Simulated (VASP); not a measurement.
# 1T-MnCl2 under 1T-ZrS2, AA in VASP

Aim: model 1T-MnCl2 under 1T-ZrS2, AA by a slab and find how far its highest filled level lies below the vacuum.

Calculated with VASP 6.6.1; PBE with D3(BJ), spin-polarised from a ferromagnetic start; plane waves and PAW (Cl, Mn, S, Zr_sv).

This is a report of a sequence of runs, with most program output left out.

**1. Set-up**

The cell holds 6 atoms: 2 Cl, 1 Mn, 2 S and 1 Zr. Cell: a = 3.700 Å, b = 3.700 Å, c = 26.160 Å, α = 90.0°, β = 90.0°, γ = 120.0°. Vacuum lies along c.

**2. Relaxing the slab**

The sheet's cell relaxes in its plane with the atoms, while the vacuum is kept.

The input, INCAR:

```
SYSTEM = ZrMnS2Cl2
PREC = Normal
ENCUT = 400
EDIFF = 1E-05
NELM = 120
ISMEAR = -1
SIGMA = 0.05
LREAL = .FALSE.
ALGO = Fast
GGA = PE
IVDW = 12
NBANDS = 31
ISPIN = 2
MAGMOM = 0.6 0.6 4 0.6 0.6 0.6
LMAXMIX = 4
LORBIT = 11
LWAVE = .FALSE.
LCHARG = .FALSE.
KPAR = 2
IBRION = 2
NSW = 40
ISIF = 3
EDIFFG = -0.02
POTIM = 0.4
IDIPOL = 3
LDIPOL = .TRUE.
DIPOL = 0.5 0.5 0.489
LATTICE_CONSTRAINTS = .TRUE. .TRUE. .FALSE.
```

The input, POSCAR:

```
ZrMnS2Cl2
1.0
    3.7000000000      0.0000000000      0.0000000000
   -1.8500000000      3.2042939940      0.0000000000
    0.0000000000      0.0000000000     26.1595386706
Cl Mn S Zr
2 1 2 1
Direct
    0.6666666667      0.3333333333      0.3440427644
    0.3333333333      0.6666666667      0.4189192584
    0.0000000000      0.0000000000      0.3814810114
    0.6666666667      0.3333333333      0.5355115286
    0.3333333333      0.6666666667      0.6559572356
    0.0000000000      0.0000000000      0.5957343821
```

The input, KPOINTS:

```
Automatic mesh
0
Gamma
12 12 1
0 0 0
```

The projector-augmented-wave data sets are Cl, Mn, S and Zr_sv (PBE family, release 64).

On the command line:

```bash
> mpirun -np 2 vasp_std
```

Wall time 31 min (2 MPI ranks of AMD EPYC 7R43, shared host); peak memory 0.73 GiB.

The steps of the relaxation (22 of 40):

```tsv
step	energy less that of the first step (eV)	largest force (eV/Å)	pressure (GPa)	volume (Å³)
1	0.0000	3.6649	2.42	310.14
3	-0.8877	1.3861	-2.01	336.67
5	-1.5037	0.4969	0.48	311.12
7	-1.5409	0.3946	0.23	309.82
8	-1.5574	0.3103	-0.45	308.09
10	-1.5749	0.2115	0.19	302.14
12	-1.5784	0.0954	0.06	301.73
14	-1.5793	0.0645	0.08	301.22
16	-1.5796	0.0622	0.18	300.68
18	-1.5802	0.0450	0.15	301.21
20	-1.5812	0.0928	0.00	302.41
21	-1.5811	0.1115	-0.06	303.01
23	-1.5811	0.0967	-0.03	302.52
25	-1.5820	0.1004	0.04	302.46
27	-1.5826	0.1223	0.10	302.40
29	-1.5855	0.0544	0.00	302.77
31	-1.5861	0.0584	-0.05	303.00
33	-1.5859	0.0617	-0.08	303.11
34	-1.5858	0.0495	-0.08	303.06
36	-1.5870	0.0685	-0.01	302.12
38	-1.5873	0.1101	0.09	300.94
40	-1.5872	0.0876	0.07	301.53
```

```tsv
cell as run	before	after	change
a (Å)	3.700	3.648	-1.4 %
b (Å)	3.700	3.648	-1.4 %
```

The atoms that moved most (Å, along periodic axes as changes of fractional coordinates times the final cell, across vacuum about the mean position):

```tsv
atom	dx	dy	dz	length
Cl1	0.000	0.000	-0.498	0.498
Cl2	0.000	0.000	0.340	0.340
S4	0.000	0.000	0.203	0.203
Zr6	0.000	0.000	0.076	0.076
Mn3	0.000	0.000	-0.073	0.073
S5	0.000	0.000	-0.048	0.048
```

Final coordinates:

```xyz
6
Lattice="3.6482 0.0000 0.0000 -1.8241 3.1595 0.0000 0.0000 0.0000 26.1595" Properties=species:S:1:pos:R:3
Cl    1.8241    1.0532    8.5021
Cl    0.0000    2.1063   11.2991
Mn    0.0000    0.0000    9.9062
S     1.8241    1.0532   14.2121
S     0.0000    2.1063   17.1112
Zr    0.0000    0.0000   15.6598
```

The run used up its steps with a largest force of 0.09 eV/Å at its last finished step, so it is continued.

**3. Going on with the relaxation**

The relaxation goes on from where it stopped.

Changes to INCAR since step 2:

```diff
@@ -19,3 +19,3 @@
 KPAR = 2
-IBRION = 2
+IBRION = 1
 NSW = 40
@@ -23,3 +23,3 @@
 EDIFFG = -0.02
-POTIM = 0.4
+POTIM = 0.3
 IDIPOL = 3
```

The input, POSCAR:

```
ZrMnS2Cl2
1.0
    3.6482291961      0.0000000000      0.0000000000
   -1.8241145980      3.1594591626      0.0000000000
    0.0000000000      0.0000000000     26.1595386706
Cl Mn S Zr
2 1 2 1
Direct
    0.6666666667      0.3333333333      0.3250089313
    0.3333333333      0.6666666667      0.4319303923
    0.0000000000      0.0000000000      0.3786823045
    0.6666666667      0.3333333333      0.5432866458
    0.3333333333      0.6666666667      0.6541098520
    0.0000000000      0.0000000000      0.5986280545
```

KPOINTS is that of step 2.

On the command line:

```bash
> mpirun -np 2 vasp_std
```

Elapsed: 3.4 min, on 2 MPI ranks; peak memory 0.69 GiB.

The cell holds one magnetic atom, so no antiferromagnetic order fits into it. The gap is read on the k-mesh alone, so it is an upper bound where the band edges lie off the mesh. LASPH is off, so gradient terms of the non-spherical density inside the spheres are left out; for open d or f shells this can shift gaps and moments. The data set Mn keeps the semicore shell frozen, which is cheaper and a little less accurate. The run keeps the 6 symmetry operations of its start, so it cannot find a distortion of lower symmetry.

Relaxation path:

```tsv
step	energy less that of the first step (eV)	largest force (eV/Å)	pressure (GPa)	volume (Å³)
1	0.0000	0.0896	0.02	301.53
2	-0.0004	0.0589	0.02	301.48
3	-0.0008	0.0100	-0.02	301.38
```

```tsv
cell as run	before	after	change
a (Å)	3.648	3.647	-0.0 %
b (Å)	3.648	3.647	-0.0 %
```

The relaxed structure:

```xyz
6
Lattice="3.6474 0.0000 0.0000 -1.8237 3.1587 0.0000 0.0000 0.0000 26.1595" Properties=species:S:1:pos:R:3
Cl    1.8237    1.0529    8.5023
Cl    0.0000    2.1058   11.2971
Mn    0.0000    0.0000    9.9058
S     1.8237    1.0529   14.2061
S     0.0000    2.1058   17.1187
Zr    0.0000    0.0000   15.6605
```

Numbers from this step:

| Property | Result |
| --- | --- |
| electronic cycles | 42 |
| electrons | 45 |
| free energy (TOTEN) | -38.82 eV |
| Fermi energy | -1.451 eV |
| moment of the cell, from the last line of the log | 5.000 μB |
| labelled metallic, from the levels on this mesh | no |
| dipole moment | 0, 0, 0.006124 e·Å |
| gap on the k-mesh | 1.052 eV |
| least direct gap on the k-mesh | 1.151 eV |

Spin moment in the PAW sphere by atom:

```tsv
atom	spin moment in the PAW sphere (μB)
Cl1	0.10
Cl2	0.10
Mn3	4.43
S4	0.00
S5	0.00
Zr6	0.00
```

The run ended after 3 ionic steps, 0.001 eV below its first step, once forces and stress met EDIFFG = -0.02.

Only the dipole across the slab is computed (IDIPOL = 3); zeros along the plane are no results.

**4. Vacuum level and density of states**

A static run writes the electrostatic potential without exchange and correlation (LVHAR), which is flat in the vacuum and gives the level to count from. The dipole correction cancels the field that unlike faces would set up across the vacuum.

The input, INCAR:

```
SYSTEM = ZrMnS2Cl2
PREC = Normal
ENCUT = 360
EDIFF = 1E-06
NELM = 120
ISMEAR = -1
SIGMA = 0.05
LREAL = .FALSE.
ALGO = Fast
GGA = PE
IVDW = 12
NBANDS = 41
ISPIN = 2
MAGMOM = 0.6 0.6 4 0.6 0.6 0.6
LMAXMIX = 4
LORBIT = 11
LWAVE = .FALSE.
LCHARG = .TRUE.
IDIPOL = 3
LDIPOL = .TRUE.
DIPOL = 0.5 0.5 0.489
LVHAR = .TRUE.
LVACPOTAV = .TRUE.
LELF = .TRUE.
NEDOS = 1500
```

The input, POSCAR:

```
ZrMnS2Cl2
1.0
    3.6473705875      0.0000000000      0.0000000000
   -1.8236852937      3.1587155857      0.0000000000
    0.0000000000      0.0000000000     26.1595386706
Cl Mn S Zr
2 1 2 1
Direct
    0.6666666667      0.3333333333      0.3250157519
    0.3333333333      0.6666666667      0.4318540186
    0.0000000000      0.0000000000      0.3786705695
    0.6666666667      0.3333333333      0.5430562207
    0.3333333333      0.6666666667      0.6543956123
    0.0000000000      0.0000000000      0.5986540074
```

KPOINTS is that of step 3.

On the command line:

```bash
> mpirun -np 2 vasp_std
```

It took 5.2 min on 2 MPI ranks; peak memory 0.49 GiB.

With spin, VASP writes an ELF for each channel.

This step gave:

- electronic cycles: 43
- Fermi energy: -1.449 eV
- moment of the cell, from the last line of the log: 5 μB
- dipole moment: 0, 0, 0.005478 e·Å
- vacuum levels: 4.38, 4.294 eV
- ionisation potentials of the upper and lower face: 6.358, 6.272 eV
- electron affinities of the upper and lower face: 5.308, 5.222 eV
- gap on the k-mesh: 1.050 eV
- least direct gap on the k-mesh: 1.147 eV

The density of states has structure finer than the step of the table below, so its rows give means over 0.5 eV, whole bins alone (the curve runs from -12.0 to 9.04 eV). Peaks (eV: height): total up -3.89: 5.44, -3.06: 5.25, -1.61: 5.81, -0.21: 6.06; total down -2.97: 6.85, -2.58: 5.04, 2.59: 6.06, 3.08: 6.70; Cl s up -4.86: 0.0452, 5.22: 0.0665, 6.10: 0.0509, 6.36: 0.0568; Cl s down -4.37: 0.0498, 5.97: 0.0518, 6.45: 0.0868, 6.76: 0.0815; Cl p up -4.59: 1.70, -3.89: 1.92, -3.10: 1.30, -0.17: 1.63.

Table of density of states by energy, zero at the valence-band top; means over each step; 7 of 21 lines; values in states/eV/cell:

```tsv
energy (eV)	total up	total down	Cl s up	Cl s down	Cl p up	Cl p down	Mn s up
-11.5	2.57	2.57	7.6e-4	8.7e-4	3.8e-4	3.3e-4	0
-11.0	0.692	0.696	9.3e-5	1.1e-4	4.2e-5	2.5e-5	0
-10.5	5.9e-5	5.9e-5	0	0	0	0	0
-10.0	0	0	0	0	0	0	0
-9.5	0	0	0	0	0	0	0
-9.0	0	0	0	0	0	0	0
-8.5	0	0	0	0	0	0	0
-8.0	0	0	0	0	0	0	0
-7.5	0	0	0	0	0	0	0
-7.0	0	0	0	0	0	0	0
-6.5	0	0	0	0	0	0	0
-6.0	4.1e-4	0	0	0	1.4e-4	0	3.3e-5
-5.5	0.390	3.5e-4	0.00239	0	0.160	1.6e-4	0.0325
-5.0	1.56	0.411	0.0290	0.00242	0.650	0.190	0.112
-4.5	2.21	2.20	0.0109	0.0311	0.903	0.986	0.0178
-4.0	3.70	2.11	0.00586	0.00700	1.23	0.708	0.0120
-3.5	3.21	2.82	0.0114	0.00394	0.872	0.779	0.00867
-3.0	3.87	5.34	0.00896	0.00605	0.997	2.14	0.00371
-2.5	3.30	4.37	0.00345	0.00620	0.527	1.34	0.00128
-2.0	4.79	3.02	0.00620	0.00193	0.291	0.665	0.0131
-1.5	4.20	0.933	0.00120	1.8e-4	0.427	0.0112	0.00846
-1.0	1.69	1.67	0.00126	5.7e-4	0.0198	0.0128	5.4e-4
-0.5	2.64	1.03	0.0137	8.9e-4	0.470	0.0129	5.1e-4
0.0	2.42	0.0826	0.00946	1.2e-5	0.690	1.6e-4	1.9e-4
0.5	0.00130	2.1e-4	0	0	3.8e-4	0	0
1.0	0.188	0.189	5.9e-5	8.6e-5	4.1e-4	1.4e-4	5.3e-5
1.5	0.831	1.03	2.4e-4	6.8e-4	0.00178	0.00614	1.4e-4
2.0	1.04	3.14	1.9e-4	0.00225	0.00151	0.0569	5.9e-5
2.5	0.784	4.42	6.0e-4	0.00257	0.00149	0.0899	2.8e-4
3.0	1.25	4.55	8.8e-4	0.0268	0.00258	0.293	4.3e-4
3.5	1.81	2.55	3.1e-4	0.00948	0.00141	0.0640	4.4e-4
4.0	0.185	0.114	0.0104	2.7e-6	0.00840	9.7e-5	0.0139
4.5	0.819	0.721	0.0186	0.00513	0.0226	0.00433	0.0289
5.0	2.31	1.70	0.0341	0.0133	0.107	0.0112	0.184
5.5	1.92	0.915	0.0374	0.0177	0.206	0.0176	0.320
6.0	1.63	1.54	0.0359	0.0338	0.0511	0.0516	0.0293
6.5	1.63	2.27	0.0345	0.0654	0.0489	0.153	0.0130
7.0	1.58	2.41	0.0215	0.0430	0.0457	0.132	0.00528
7.5	2.65	2.11	0.0277	0.0209	0.0890	0.0482	0.00767
8.0	2.89	2.61	0.0131	0.0200	0.0873	0.0666	0.0106
8.5	3.47	2.87	0.00886	0.0107	0.122	0.0787	0.00791
```

Zero at the Fermi level. Planar average of the electrostatic potential against height:

```tsv
height (Å)	planar average of the electrostatic potential (eV)
0.0	5.75
0.5	5.74
1.0	5.74
1.5	5.74
2.0	5.74
2.5	5.74
3.0	5.74
3.5	5.74
4.0	5.74
4.5	5.74
5.0	5.74
5.5	5.74
6.0	5.73
6.5	5.70
7.0	5.49
7.5	4.39
8.0	-2.21
8.5	-9.60
9.0	-5.56
9.5	-3.69
10.0	-4.65
10.5	-3.31
11.0	-8.23
11.5	-7.96
12.0	1.63
12.5	4.84
13.0	4.73
13.5	1.35
14.0	-8.29
14.5	-9.17
15.0	-8.06
15.5	-13.7
16.0	-12.1
16.5	-7.03
17.0	-10.2
17.5	-5.16
18.0	3.42
18.5	5.33
19.0	5.73
19.5	5.81
20.0	5.83
20.5	5.83
21.0	5.83
21.5	5.83
22.0	5.83
22.5	5.83
23.0	5.83
23.5	5.83
24.0	5.83
24.5	5.83
25.0	5.83
25.5	5.83
26.0	5.76
```

Density of states in the PAW spheres, an atom over height of the layer and energy from the Fermi level.

Values in states/eV, 22 rows by 6 columns, each cell a mean:
```
0.00 0.00 0.00 0.01 0.11 0.01
0.00 0.00 0.00 0.00 0.00 0.00
0.08 0.27 0.08 0.02 0.00 0.02
0.57 2.23 0.60 0.24 0.04 0.23
0.10 0.40 0.10 0.57 0.11 0.58
0.01 0.05 0.02 0.83 0.26 0.87
0.18 1.79 0.18 0.53 0.20 0.54
0.27 3.36 0.28 0.52 0.35 0.54
0.73 1.01 0.74 1.02 0.93 1.00
1.11 0.36 0.95 0.73 0.81 0.72
1.63 0.66 1.55 0.62 0.57 0.69
1.09 0.50 0.90 0.55 0.53 0.61
0.94 0.95 0.85 0.35 0.30 0.30
0.84 0.74 0.99 0.22 0.17 0.15
0.90 0.53 1.08 0.06 0.04 0.02
0.47 0.31 0.58 0.01 0.00 0.00
0.16 0.13 0.19 0.00 0.00 0.00
0.01 0.01 0.01 0.00 0.00 0.00
0.00 0.00 0.00 0.00 0.00 0.00
0.00 0.00 0.00 0.00 0.00 0.00
0.00 0.00 0.00 0.00 0.00 0.00
0.00 0.00 0.00 0.00 0.00 0.00
```
Columns: height of the layer (Å) from 8.5 to 17.1 (not evenly spaced); rows upwards: energy from the Fermi level (eV) from -7.9 to 0.5.

Spin density in the ca plane at fractional y = 0.000, with atoms of Mn and Zr within 0.2 Å of it.

Ten even steps from '0' (0.0 e/Å³) to '9' (5.1 e/Å³), each cell a mean:
```
00000003762000000000000000000000000000000000
00000001220000000000000000000000000000000000
00000000000000000000000000000000000000000000
00000000000000000000000000000000000000000000
00000000000000000000000000000000000000000000
00000000000000000000000000000000000000000000
00000000000000000000000000000000000000000000
00000000000000000000000000000000000000000000
00000002441000000000000000000000000000000000
00000004983000000000000000000000000000000000
```
Columns run along c (16.0 Å, from fractional 0.27 to 0.88 of the cell), rows up along a (3.6 Å). Atoms in or near the plane, at fractional coordinates: Mn at (0.38, 0.00), Zr at (0.60, 0.00).

Valence density in the ca plane at fractional y = 0.000, with atoms of Mn and Zr within 0.2 Å of it. It is the smooth field of the valence electrons, not physical close to the nuclei.

Values in e/Å³, 6 rows by 16 columns, each cell a mean:
```
0.0 0.1 0.9 2.3 0.1 0.0 0.0 0.1 2.5 2.4 0.1 0.0 0.0 0.0 0.0 0.0
0.0 0.1 0.2 0.3 0.2 0.1 0.1 0.2 0.5 0.5 0.2 0.0 0.0 0.0 0.0 0.0
0.0 0.3 0.2 0.1 0.3 0.1 0.1 0.3 0.2 0.2 0.3 0.1 0.0 0.0 0.0 0.0
0.0 0.2 0.2 0.1 0.3 0.1 0.1 0.3 0.2 0.2 0.3 0.1 0.0 0.0 0.0 0.0
0.0 0.1 0.3 0.6 0.1 0.0 0.0 0.2 0.9 0.9 0.2 0.0 0.0 0.0 0.0 0.0
0.0 0.0 1.3 3.3 0.1 0.0 0.0 0.1 3.1 3.0 0.1 0.0 0.0 0.0 0.0 0.0
```
Columns run along c (16.0 Å, from fractional 0.27 to 0.88 of the cell), rows up along a (3.6 Å). Atoms in or near the plane, at fractional coordinates: Mn at (0.38, 0.00), Zr at (0.60, 0.00).

Electrostatic potential energy in the ca plane at fractional y = 0.000, with atoms of Mn and Zr within 0.2 Å of it. With pseudopotentials it is smooth inside the atoms' cores, unlike the true potential.

Ten even steps from '0' (-44 eV) to '9' (4 eV), each cell a mean:
```
99999864234789999999871000058999999999999999
99999875446899999999985100378999999999999999
99999987778899999999987655788999999999999999
99999898888889999999888888888999999999999999
99998899999888999998888999988899999999999999
99998899999888999999888888888899999999999999
99999988888899999999988777888999999999999999
99999986567899999999986312588999999999999999
99999874335789999999873000168999999999999999
99999863224789999999871000058999999999999999
```
Columns run along c (16.0 Å, from fractional 0.27 to 0.88 of the cell; values clipped at the 3rd and 97th percentile), rows up along a (3.6 Å). Atoms in or near the plane, at fractional coordinates: Mn at (0.38, 0.00), Zr at (0.60, 0.00).

The map of layer states is cut here 0.5 eV above the Fermi level, so it leaves out the states above that.

The vacuum level lies 6.36 eV above the highest filled level at the upper face; the two faces differ by 0.09 eV, the step that the slab's dipole of 0.005 e·Å makes.

The program found no field-free point at its default tolerance, but its printed level agrees with the flat part of the planar average.

**5. The slab in a field, field -0.1**

A field across the slab, with the atoms held, gives the electronic response: the dipole changes linearly with the field, and the energy has a linear term from the slab's own dipole and a quadratic one from its polarisability.

The input, INCAR:

```
SYSTEM = ZrMnS2Cl2
PREC = Normal
ENCUT = 360
EDIFF = 1E-06
NELM = 120
ISMEAR = -1
SIGMA = 0.05
LREAL = .FALSE.
ALGO = Fast
GGA = PE
IVDW = 12
NBANDS = 31
ISPIN = 2
MAGMOM = 0.6 0.6 4 0.6 0.6 0.6
LMAXMIX = 4
LORBIT = 11
LWAVE = .FALSE.
LCHARG = .FALSE.
KPAR = 2
IDIPOL = 3
LDIPOL = .TRUE.
DIPOL = 0.5 0.5 0.489
EFIELD = -0.1
LVHAR = .TRUE.
```

POSCAR is that of step 4.

KPOINTS is that of step 4.

On the command line:

```bash
> mpirun -np 2 vasp_std
```

Wall time 3.8 min (2 MPI ranks); peak memory 0.63 GiB; 7.4 min of CPU time.

This step gave:

```yaml
electronic_cycles: 42
fermi_energy: -1.413 eV
dipole_moment: 0, 0, -0.0502 e·Å
gap_on_the_k_mesh: 1.1 eV
least_direct_gap_on_the_k_mesh: 1.284 eV
```

The planar average of the electrostatic potential oscillates, so the rows of the table below give means over windows of 1 Å about each position, cut where the curve ends. Its maxima inside the range that stand out by 2 % of the span (Å: eV): 6.3: 5.47, 9.3: -3.25, 10.5: -3.34, 12.8: 5.03, 14.8: -7.09, 16.5: -6.97, 25.4: 6.61. Its minima: 8.5: -9.78, 9.9: -4.80, 11.2: -9.82, 14.3: -10.3, 15.7: -14.2, 17.0: -10.2.

Zero at the Fermi level. Table of planar average of the electrostatic potential by height; means over each step:

```tsv
height (Å)	planar average of the electrostatic potential (eV)
0	4.89
1	4.96
2	5.06
3	5.16
4	5.26
5	5.36
6	5.45
7	5.16
8	-2.50
9	-6.14
10	-4.27
11	-7.31
12	0.199
13	4.25
14	-6.62
15	-9.43
16	-11.3
17	-8.50
18	2.22
19	5.82
20	6.06
21	6.17
22	6.27
23	6.37
24	6.47
25	6.57
26	5.93
```

VASP counts the dipole in electrons times Å, so a positive number points the physical dipole along −c. A positive EFIELD is likewise a physical field along −c.

Energy at zero smearing: -38.82138 eV.

**6. The slab in a field, field 0.1**

Changes to INCAR since step 5:

```diff
@@ -22,3 +22,3 @@
 DIPOL = 0.5 0.5 0.489
-EFIELD = -0.1
+EFIELD = 0.1
 LVHAR = .TRUE.
```

POSCAR is that of step 5.

KPOINTS is that of step 5.

On the command line:

```bash
> mpirun -np 2 vasp_std
```

Run time: 3.7 min. Hardware: 2 MPI ranks; peak memory 0.64 GiB.

This step gave:

* electronic cycles: 44
* Fermi energy: -1.465 eV
* moment of the cell, from the last line of the log: 5.000 μB
* dipole moment: 0, 0, 0.06154 e·Å
* gap on the k-mesh: 0.9265 eV
* least direct gap on the k-mesh: 1.012 eV

The planar average of the electrostatic potential oscillates, so the rows of the table below give means over windows of 1 Å about each position, cut where the curve ends. Its maxima inside the range that stand out by 2 % of the span (Å: eV): 9.3: -3.06, 10.5: -3.20, 12.7: 5.04, 14.8: -7.18, 16.5: -7.09, 19.4: 5.60. Its minima: 8.5: -9.56, 9.9: -4.63, 11.2: -9.70, 14.3: -10.3, 15.7: -14.3, 17.0: -10.3, 25.4: 5.03.

Zero at the Fermi level. Planar average of the electrostatic potential against height; means over each step:

height (Å), planar average of the electrostatic potential (eV) and a bar from the least value:
```
        0        6.6 ##############################
        1        6.5 ##############################
        2        6.4 ##############################
        3        6.3 ##############################
        4        6.2 #############################
        5        6.1 #############################
        6        6.0 #############################
        7        5.5 ############################
        8       -2.3 ###############
        9       -5.9 #########
       10       -4.1 ############
       11       -7.2 #######
       12        0.3 ####################
       13        4.2 ##########################
       14       -6.7 ########
       15       -9.5 ###
       16      -11.5 
       17       -8.6 #####
       18        2.1 ######################
       19        5.5 ############################
       20        5.6 ############################
       21        5.5 ############################
       22        5.4 ############################
       23        5.3 ############################
       24        5.2 ############################
       25        5.1 ############################
       26        5.6 ############################
```

Force by atom:

```tsv
atom	x (eV/Å)	y (eV/Å)	z (eV/Å)	size
Cl1	0.0000	0.0000	0.0134	0.0134
Cl2	0.0000	0.0000	0.0063	0.0063
Mn3	0.0000	0.0000	-0.0523	0.0523
S4	0.0000	0.0000	0.0096	0.0096
S5	0.0000	0.0000	0.0368	0.0368
Zr6	0.0000	0.0000	-0.0138	0.0138
```

Energy at zero smearing: -38.82248 eV.

**7. Putting the energies together**

This step: slab, PBE + D3(BJ); plane waves and PAW (VASP 6.6.1).

No new run; the numbers come from the runs before.

Numbers from this step:

- polarisability per area of the slab or monolayer: 0.6983 Å
- ionisation potential at the upper face: 6.358 eV

VASP counts both for electrons: a positive EFIELD is a field along -c, and a positive dipole, in electrons times A, points along -c. Field, by row:

```tsv
EFIELD (eV/Å)	dipole along z (e Å)	energy change (eV)
-0.1	-0.0502	-0.002234
0	0.005478	0
0.1	0.06154	-0.003331
```

The polarisability is the slope of the dipole against the field, as a volume for each unit of area.

**8. Results**

```
ionisation potential of the slab                 : 6.36 eV
polarisability per area of the slab or monolayer : 0.698 Å
```

**Reading.** The ionisation potential is 6.36 eV at the upper face and 6.27 eV at the lower. The atom that ends on top (S) moved inwards by 0.04 Å, counted from the mean of all atoms. The largest moment is 4.43 μB. Semilocal band edges put the ionisation potential too low and the gap too small. The slab has a gap, so the level below the vacuum is counted from the highest filled level.

[Lines on the potential files, build, host, timing and source positions are cut from VASP's logs without a mark.]

[Logs are printed without paths, hosts, clocks, repeated set-up lines and the standing remarks that a program may print on its own settings, such as how far it seeks lower states.]

[Hosts, paths, dates, database ids (printed as entryN), source tags and the programs' standing remarks are cut or masked in the printed files.]

[In band tables of VASP the shares of atoms and orbitals are scaled to a sum of 1 inside the atoms' spheres.]

[Runs that stopped without an error message from VASP are left out.]
